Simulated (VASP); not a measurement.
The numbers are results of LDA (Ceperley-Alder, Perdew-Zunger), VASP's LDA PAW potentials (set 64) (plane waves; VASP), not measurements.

The input files of a VASP run:

### KPOINTS
```
Automatic mesh
0
Gamma
10 10 10
0 0 0
```

INCAR:
```
NBANDS  =  24
SIGMA  =  0.01   ! width (eV)
LMAXMIX  =  4
SYSTEM  =  MgSe
LWAVE  =  .False.
CSHIFT  =  0.1
ALGO  =  Normal   ! blocked Davidson
LCHARG  =  .False.
LOPTICS  =  .True.
PREC  =  Accurate
LASPH  =  .True.
EDIFF  =  1E-7
ISMEAR  =  0
NELM  =  100
NEDOS  =  1001
LREAL  =  .False.   ! projection in real space or not
ENCUT  =  400
```

POSCAR:
```
MgSe
1
    0.0000000000     2.9329120595     2.9329120595
    2.9329120595     0.0000000000     2.9329120595
    2.9329120595     2.9329120595     0.0000000000
Mg Se
1 1
Direct
  0.0000000000   0.0000000000   0.0000000000
  0.2500000000   0.2500000000   0.2500000000
```

POTCAR, in this order: Mg Se (LDA.64 set). Program: vasp_std.

The dielectric response may not be converged in the k-mesh; for small gaps it tends to come out too large.

**Question.** What does the run give for the energy per atom (σ→0), band gap (on the k-mesh)?

**Answer.** 
- energy per atom (σ→0): -4.235 eV/atom
- band gap (on the k-mesh): 2.58 eV

### OSZICAR
```
...
DAV:   7    -0.847302899078E+01    0.50552E-01   -0.17325E-01  2888   0.889E-01    0.988E-01
DAV:   8    -0.847081046404E+01    0.22185E-02   -0.88217E-03  2432   0.250E-01    0.355E-01
DAV:   9    -0.847038712217E+01    0.42334E-03   -0.68474E-04  2704   0.636E-02    0.145E-01
DAV:  10    -0.847039268880E+01   -0.55666E-05   -0.11042E-04  2760   0.270E-02    0.297E-02
DAV:  11    -0.847039254044E+01    0.14836E-06   -0.19066E-06  2736   0.419E-03    0.128E-02
DAV:  12    -0.847039256319E+01   -0.22759E-07   -0.37875E-07  2712   0.150E-03
   1 F= -.84703926E+01 E0= -.84703926E+01  d E =-.575652E-25
 imaginary and real dielectric function
```

The structure comes from a computed database's MgSe entry (F-43m); how it stands against other phases isn't given here. It was relaxed first.
